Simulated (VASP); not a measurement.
Level of theory: PBE GGA with spin-orbit coupling, VASP's PBE PAW potentials (set 64) (plane waves; VASP).

The input files of a VASP run:

POSCAR:
```
Lu
1.0
  1.7130750000  -2.9671330000   0.0000000000
  1.7130750000   2.9671330000   0.0000000000
  0.0000000000   0.0000000000   5.4328950000
Lu
2
Cart
  1.7130750000   0.9890463114   1.3582237500
  1.7130750000  -0.9890463114   4.0746712500
```

File KPOINTS:
```
Automatic mesh
0
Gamma
 10 10 6
```

**INCAR**
```
ALGO=Normal
EDIFF=1E-6
ENCUT=300
GGA=PE
GGA_COMPAT=.FALSE.
ISIF=2
ISMEAR=-1
LASPH=.TRUE.
LCHARG=.FALSE.
LMAXMIX=6
LNONCOLLINEAR=.TRUE.
LORBIT=11
LREAL=.FALSE.
LSORBIT=.TRUE.
LWAVE=.FALSE.
MAGMOM=6*0.0
NELM=100
PREC=Accurate
SIGMA=0.1
SYSTEM=Lu
```

POTCAR, in this order: Lu_3 (PBE.64 set). Program: vasp_ncl.

The resulting files:

**OUTCAR**
```
 ion  position               nearest neighbor table
   1  0.333  0.667  0.250-   2 3.36   2 3.36   2 3.36   2 3.36   2 3.36   2 3.36
   2  0.667  0.333  0.750-   1 3.36   1 3.36   1 3.36   1 3.36   1 3.36   1 3.36
  LATTYP: Found a hexagonal cell.
 ALAT       =     3.4261500544
 C/A-ratio  =     1.5857142605
 Subroutine PRICEL returns:
 Original cell was already a primitive cell.
 Subroutine GETGRP returns: Found 24 space group operations
The static configuration has the point symmetry D_3d.
 The point group associated with its full space group is D_6h.
The dynamic configuration has the point symmetry D_3d.
The overall configuration has the point symmetry D_3d.
 Subroutine INISYM returns: Found 24 space group operations
 Subroutine IBZKPT returns following result:
 Found     56 irreducible k-points:

 Following reciprocal coordinates:
            Coordinates               Weight
  0.000000  0.000000  0.000000      1.000000
  0.100000 -0.000000  0.000000      6.000000
  0.200000 -0.000000  0.000000      6.000000
  0.300000  0.000000  0.000000      6.000000
  0.400000  0.000000  0.000000      6.000000
  0.500000  0.000000  0.000000      3.000000
...
```

### OSZICAR
```
...
DAV:  12    -0.676068488892E+02   -0.52749E+02   -0.59340E+02  4242   0.126E+01    0.176E+00
DAV:  13    -0.262943084429E+02    0.41313E+02   -0.11562E+02  3040   0.134E+01    0.723E+00
DAV:  14    -0.104219877169E+02    0.15872E+02   -0.64825E+01  5038   0.310E+01    0.274E+00
DAV:  15    -0.107145069993E+02   -0.29252E+00   -0.15040E+01  4572   0.783E+00    0.148E+00
DAV:  16    -0.149500336489E+02   -0.42355E+01   -0.43021E+01  3064   0.833E+00    0.223E+00
DAV:  17    -0.150000412086E+02   -0.50008E-01   -0.27483E+01  3858   0.100E+01    0.133E+00
DAV:  18    -0.138534223913E+02    0.11466E+01   -0.55072E+01  2870   0.101E+01    0.179E+00
DAV:  19    -0.112866210186E+02    0.25668E+01   -0.23658E+01  3866   0.133E+01    0.391E+00
DAV:  20    -0.105077094239E+02    0.77891E+00   -0.11367E+01  5190   0.157E+00    0.335E+00
DAV:  21    -0.100218232555E+02    0.48589E+00   -0.41413E+00  2960   0.211E+00    0.372E+00
DAV:  22    -0.108037632022E+02   -0.78194E+00   -0.52910E+00  4574   0.225E+00    0.316E+00
DAV:  23    -0.966309839853E+01    0.11407E+01   -0.41995E+00  5190   0.250E+00    0.262E+00
DAV:  24    -0.103408072898E+02   -0.67771E+00   -0.42873E+00  3776   0.275E+00    0.329E+00
DAV:  25    -0.112483662686E+02   -0.90756E+00   -0.15197E+01  4210   0.907E-01    0.159E+00
DAV:  26    -0.406741393550E+02   -0.29426E+02   -0.10320E+01  3646   0.532E+00    0.493E+00
DAV:  27    -0.962772931350E+01    0.31046E+02   -0.21794E+01  4784   0.127E+01    0.343E+00
DAV:  28    -0.103153236373E+02   -0.68759E+00   -0.84673E-01  3914   0.184E-01    0.283E+00
DAV:  29    -0.142525589583E+02   -0.39372E+01   -0.23704E+01  2384   0.252E+00    0.812E-01
DAV:  30    -0.109338997965E+02    0.33187E+01   -0.34013E+01  2406   0.121E+01    0.206E+00
DAV:  31    -0.143674575112E+02   -0.34336E+01   -0.33331E+01  2252   0.484E+00    0.991E-01
DAV:  32    -0.113979512830E+02    0.29695E+01   -0.21556E+01  3806   0.105E+01    0.211E+00
DAV:  33    -0.247539653628E+02   -0.13356E+02   -0.14377E+01  2308   0.683E+00    0.151E+00
DAV:  34    -0.971285493498E+01    0.15041E+02   -0.10150E+01  3614   0.304E+00    0.324E+00
DAV:  35    -0.970334551559E+01    0.95094E-02   -0.33161E+00  5294   0.161E+00    0.318E+00
DAV:  36    -0.965175348087E+01    0.51592E-01   -0.74660E-01  3738   0.339E-01    0.360E+00
DAV:  37    -0.971518257854E+01   -0.63429E-01   -0.12542E+00  2338   0.368E-01    0.347E+00
DAV:  38    -0.107475070263E+02   -0.10323E+01   -0.10525E+01  2204   0.130E+00    0.209E+00
DAV:  39    -0.112180293844E+02   -0.47052E+00   -0.93176E+00  2256   0.485E+00    0.145E+00
DAV:  40    -0.816017455761E+02   -0.70384E+02   -0.71926E+02  3100   0.611E+00    0.404E+00
DAV:  41    -0.208611225858E+02    0.60741E+02   -0.24329E+01  3322   0.861E+00    0.182E+00
DAV:  42    -0.996657089831E+01    0.10895E+02   -0.11442E+01  3954   0.619E+00    0.360E+00
DAV:  43    -0.111580651081E+02   -0.11915E+01   -0.34597E+00  4598   0.159E+00    0.252E+00
DAV:  44    -0.992962139865E+01    0.12284E+01   -0.64605E+00  4078   0.183E+00    0.337E+00
DAV:  45    -0.100147632183E+02   -0.85142E-01   -0.28411E+00  4206   0.185E+00    0.334E+00
DAV:  46    -0.998164233995E+01    0.33121E-01   -0.27391E+00  2902   0.148E+00    0.270E+00
DAV:  47    -0.124869782227E+03   -0.11489E+03   -0.45631E+00  2400   0.239E+00    0.464E+00
DAV:  48    -0.965657950059E+01    0.11521E+03   -0.25989E+01  4460   0.133E+01    0.375E+00
DAV:  49    -0.978105463541E+01   -0.12448E+00   -0.17225E+00  3614   0.123E+00    0.260E+00
DAV:  50    -0.961592644001E+01    0.16513E+00   -0.32808E+00  3948   0.331E+00    0.323E+00
DAV:  51    -0.961317641911E+01    0.27500E-02   -0.19736E+00  2654   0.114E+00    0.391E+00
DAV:  52    -0.103629327126E+02   -0.74976E+00   -0.72477E+00  1958   0.620E-02    0.339E+00
DAV:  53    -0.106571311044E+02   -0.29420E+00   -0.15134E+01  1924   0.224E+00    0.215E+00
DAV:  54    -0.133281700976E+02   -0.26710E+01   -0.87160E+00  1978   0.483E+00    0.110E+00
DAV:  55    -0.103429150075E+02    0.29853E+01   -0.12859E+01  2772   0.677E+00    0.294E+00
DAV:  56    -0.104571634362E+02   -0.11425E+00   -0.13221E+01  5182   0.344E+00    0.230E+00
DAV:  57    -0.961326892443E+01    0.84389E+00   -0.44915E+00  4204   0.244E+00    0.441E+00
DAV:  58    -0.141882200033E+02   -0.45750E+01   -0.10074E+00  3624   0.338E-02    0.195E+00
DAV:  59    -0.398338510229E+02   -0.25646E+02   -0.28870E+02  3946   0.693E+00    0.187E+00
DAV:  60    -0.957051896823E+01    0.30263E+02   -0.19896E+01  3586   0.580E+00    0.451E+00
DAV:  61    -0.960887495727E+01   -0.38356E-01   -0.10775E-02  4734   0.180E-01    0.448E+00
DAV:  62    -0.108040203231E+02   -0.11951E+01   -0.40120E-02  5144   0.374E-01    0.248E+00
DAV:  63    -0.109034371865E+02   -0.99417E-01   -0.59350E+00  2388   0.368E+00    0.216E+00
DAV:  64    -0.961305502261E+01    0.12904E+01   -0.63500E+00  3624   0.408E+00    0.433E+00
DAV:  65    -0.239102609534E+02   -0.14297E+02   -0.14269E+02  3976   0.667E-02    0.313E+00
DAV:  66    -0.961312062136E+01    0.14297E+02   -0.30047E+00  4538   0.238E+00    0.433E+00
DAV:  67    -0.971693269996E+01   -0.10381E+00   -0.74942E-06  3968   0.458E-02    0.331E+00
DAV:  68    -0.101808221397E+02   -0.46389E+00   -0.64305E+00  2344   0.176E+00    0.249E+00
DAV:  69    -0.996193836399E+01    0.21888E+00   -0.47033E+00  2860   0.420E+00    0.408E+00
DAV:  70    -0.994938118713E+01    0.12557E-01   -0.18366E+00  3456   0.133E+00    0.381E+00
DAV:  71    -0.986830990748E+01    0.81071E-01   -0.57673E+00  3578   0.191E+00    0.406E+00
DAV:  72    -0.215729731880E+02   -0.11705E+02   -0.19618E+00  3620   0.142E+00    0.255E+00
DAV:  73    -0.104836645131E+02    0.11089E+02   -0.11134E+01  1802   0.450E+00    0.229E+00
DAV:  74    -0.961320672398E+01    0.87046E+00   -0.29915E+00  1972   0.220E+00    0.429E+00
DAV:  75    -0.961315191184E+01    0.54812E-04   -0.46487E-06  4116   0.613E-02    0.419E+00
DAV:  76    -0.113384704367E+02   -0.17253E+01   -0.89625E+00  3584   0.393E-02    0.361E+00
DAV:  77    -0.111285454575E+02    0.20992E+00   -0.81779E+00  3464   0.347E+00    0.223E+00
DAV:  78    -0.962121787418E+01    0.15073E+01   -0.10805E+01  2300   0.518E+00    0.405E+00
DAV:  79    -0.961316659218E+01    0.80513E-02   -0.24281E+00  4174   0.860E-01    0.422E+00
DAV:  80    -0.961316096727E+01    0.56249E-05   -0.29524E-06  3072   0.321E-02    0.414E+00
DAV:  81    -0.961309932378E+01    0.61643E-04   -0.24208E-05  3932   0.582E-02    0.391E+00
DAV:  82    -0.998411850916E+01   -0.37102E+00   -0.15836E-05  3058   0.369E-02    0.355E+00
DAV:  83    -0.968180183506E+01    0.30232E+00   -0.30275E+00  1742   0.124E+00    0.327E+00
DAV:  84    -0.961312569131E+01    0.68676E-01   -0.15844E+00  2418   0.101E+00    0.398E+00
DAV:  85    -0.156842287234E+02   -0.60711E+01   -0.27192E-06  2606   0.320E-02    0.175E+00
DAV:  86    -0.961316500016E+01    0.60711E+01   -0.16396E+01  3826   0.819E+00    0.413E+00
DAV:  87    -0.100219613929E+02   -0.40880E+00   -0.36597E+00  3582   0.412E-02    0.385E+00
DAV:  88    -0.121394603964E+02   -0.21175E+01   -0.47236E+00  1722   0.249E+00    0.159E+00
DAV:  89    -0.961313234059E+01    0.25263E+01   -0.14542E+01  3540   0.633E+00    0.409E+00
DAV:  90    -0.962903632507E+01   -0.15904E-01   -0.25792E-06  1828   0.275E-02    0.410E+00
DAV:  91    -0.105396267184E+02   -0.91059E+00   -0.33099E-01  4168   0.177E-01    0.346E+00
DAV:  92    -0.105024344341E+02    0.37192E-01   -0.26266E+00  2810   0.198E+00    0.272E+00
DAV:  93    -0.976410346750E+01    0.73833E+00   -0.40801E+00  1798   0.202E+00    0.405E+00
DAV:  94    -0.101699105378E+02   -0.40581E+00   -0.68525E-01  2116   0.310E-01    0.184E+00
DAV:  95    -0.648490883600E+03   -0.63832E+03   -0.59432E+03  1812   0.594E+00    0.288E+00
DAV:  96    -0.961700177290E+01    0.63887E+03   -0.18213E+01  4980   0.970E+00    0.329E+00
DAV:  97    -0.106076314856E+02   -0.99063E+00   -0.97463E+00  5418   0.332E-01    0.217E+00
DAV:  98    -0.180256378618E+02   -0.74180E+01   -0.31815E+01  4596   0.366E+00    0.189E+00
DAV:  99    -0.337597217072E+02   -0.15734E+02   -0.63110E+01  4736   0.984E+00    0.125E+00
DAV: 100    -0.961271218167E+01    0.24147E+02   -0.10037E+01  5206   0.461E+00
   1 F= -.96127122E+01 E0= -.95609480E+01  d E =-.103528E+00  mag=     0.0000     0.0000    -0.0000
```

**OUTCAR**
```
------------------------ aborting loop EDIFF was not reached (unconverged)  ----------------------------
  FORCE on cell =-STRESS in cart. coord.  units (eV):
  Direction    XX          YY          ZZ          XY          YZ          ZX
  --------------------------------------------------------------------------------------
  Total        1.0563787      1.0563788      0.5108907      0.0000000     -0.0000000      0.0000000
  in kB       30.6447107     30.6447120     14.8205343      0.0000000     -0.0000000      0.0000000
  external PRESSURE =      25.3699857 kB  Pullay stress =       0.0000000 kB
  volume of cell :       55.23
      direct lattice vectors                 reciprocal lattice vectors
     1.713075000 -2.967133000  0.000000000     0.291872802 -0.168512837  0.000000000
     1.713075000  2.967133000  0.000000000     0.291872802  0.168512837  0.000000000
     0.000000000  0.000000000  5.432895000     0.000000000  0.000000000  0.184063929
 POSITION                                       TOTAL-FORCE (eV/Angst)
 -----------------------------------------------------------------------------------
      1.71307      0.98905      1.35822         0.000000      0.000000     -0.000000
      1.71307     -0.98905      4.07467        -0.000000     -0.000000      0.000000
 -----------------------------------------------------------------------------------
    total drift:                               -0.000000     -0.000000     -0.000000
  FREE ENERGIE OF THE ION-ELECTRON SYSTEM (eV)
  ---------------------------------------------------
  free  energy   TOTEN  =        -9.6127121817 eV

  energy  without entropy=       -9.5091837325  energy(sigma->0) =       -9.56094796

 total charge

# of ion       s       p       d       tot
------------------------------------------
    1        0.517   6.461   0.979   7.956
    2        0.517   6.461   0.979   7.956
--------------------------------------------------
tot          1.033  12.922   1.957  15.912

 magnetization (x)

# of ion       s       p       d       tot
------------------------------------------
    1       -0.000  -0.000   0.000  -0.000
    2       -0.000  -0.000   0.000  -0.000
--------------------------------------------------
tot         -0.000  -0.000   0.000  -0.000

 magnetization (y)

# of ion       s       p       d       tot
------------------------------------------
    1        0.000   0.000   0.000   0.000
    2        0.000   0.000   0.000   0.000
--------------------------------------------------
tot          0.000   0.000   0.000   0.000

 magnetization (z)

# of ion       s       p       d       tot
------------------------------------------
    1        0.000   0.000   0.000   0.000
    2        0.000   0.000   0.000   0.000
--------------------------------------------------
tot          0.000   0.000   0.000   0.000

 Ion:    1  E_soc:     -0.6814487

 Ion:    2  E_soc:     -0.6814487
```
(Selected blocks of OUTCAR.)

File stdout:
```
...
DAV:  81    -0.961309932378E+01    0.61643E-04   -0.24208E-05  3932   0.582E-02    0.391E+00
DAV:  82    -0.998411850916E+01   -0.37102E+00   -0.15836E-05  3058   0.369E-02    0.355E+00
DAV:  83    -0.968180183506E+01    0.30232E+00   -0.30275E+00  1742   0.124E+00    0.327E+00
DAV:  84    -0.961312569131E+01    0.68676E-01   -0.15844E+00  2418   0.101E+00    0.398E+00
DAV:  85    -0.156842287234E+02   -0.60711E+01   -0.27192E-06  2606   0.320E-02    0.175E+00
DAV:  86    -0.961316500016E+01    0.60711E+01   -0.16396E+01  3826   0.819E+00    0.413E+00
DAV:  87    -0.100219613929E+02   -0.40880E+00   -0.36597E+00  3582   0.412E-02    0.385E+00
DAV:  88    -0.121394603964E+02   -0.21175E+01   -0.47236E+00  1722   0.249E+00    0.159E+00
DAV:  89    -0.961313234059E+01    0.25263E+01   -0.14542E+01  3540   0.633E+00    0.409E+00
DAV:  90    -0.962903632507E+01   -0.15904E-01   -0.25792E-06  1828   0.275E-02    0.410E+00
DAV:  91    -0.105396267184E+02   -0.91059E+00   -0.33099E-01  4168   0.177E-01    0.346E+00
DAV:  92    -0.105024344341E+02    0.37192E-01   -0.26266E+00  2810   0.198E+00    0.272E+00
DAV:  93    -0.976410346750E+01    0.73833E+00   -0.40801E+00  1798   0.202E+00    0.405E+00
DAV:  94    -0.101699105378E+02   -0.40581E+00   -0.68525E-01  2116   0.310E-01    0.184E+00
DAV:  95    -0.648490883600E+03   -0.63832E+03   -0.59432E+03  1812   0.594E+00    0.288E+00
DAV:  96    -0.961700177290E+01    0.63887E+03   -0.18213E+01  4980   0.970E+00    0.329E+00
DAV:  97    -0.106076314856E+02   -0.99063E+00   -0.97463E+00  5418   0.332E-01    0.217E+00
DAV:  98    -0.180256378618E+02   -0.74180E+01   -0.31815E+01  4596   0.366E+00    0.189E+00
DAV:  99    -0.337597217072E+02   -0.15734E+02   -0.63110E+01  4736   0.984E+00    0.125E+00
DAV: 100    -0.961271218167E+01    0.24147E+02   -0.10037E+01  5206   0.461E+00

 -----------------------------------------------------------------------------
|                                                                             |
|           W    W    AA    RRRRR   N    N  II  N    N   GGGG   !!!           |
|           W    W   A  A   R    R  NN   N  II  NN   N  G    G  !!!           |
|           W    W  A    A  R    R  N N  N  II  N N  N  G       !!!           |
|           W WW W  AAAAAA  RRRRR   N  N N  II  N  N N  G  GGG   !            |
|           WW  WW  A    A  R   R   N   NN  II  N   NN  G    G                |
|           W    W  A    A  R    R  N    N  II  N    N   GGGG   !!!           |
|                                                                             |
|     The electronic self-consistency was not achieved in the given           |
|     number of steps (NELM). The forces and other quantities evaluated       |
|     might not be reliable so examine the results carefully. If you find     |
|     spurious results, we suggest increasing NELM, if you were close to      |
|     convergence or switching to a different ALGO or adjusting the           |
|     density mixing parameters otherwise.                                    |
|                                                                             |
 -----------------------------------------------------------------------------

   1 F= -.96127122E+01 E0= -.95609480E+01  d E =-.103528E+00  mag=     0.0000     0.0000    -0.0000
```

Convergence was not reached.

The energy still jumped by many eV between the last steps, so the printed energy, stress and charges are those of an unconverged density and aren't results. The forces vanish by symmetry.

The structure is a typed Lu crystal (P6_3/mmc). The cell was not relaxed at this level. The run is one of a series of settings (GGA_COMPAT = .FALSE., LNONCOLLINEAR = .TRUE., LSORBIT = .TRUE., MAGMOM = 0.0 0.0 0.0 0.0 0.0 0.0, program vasp_ncl against the base run), some of them coarse on purpose.
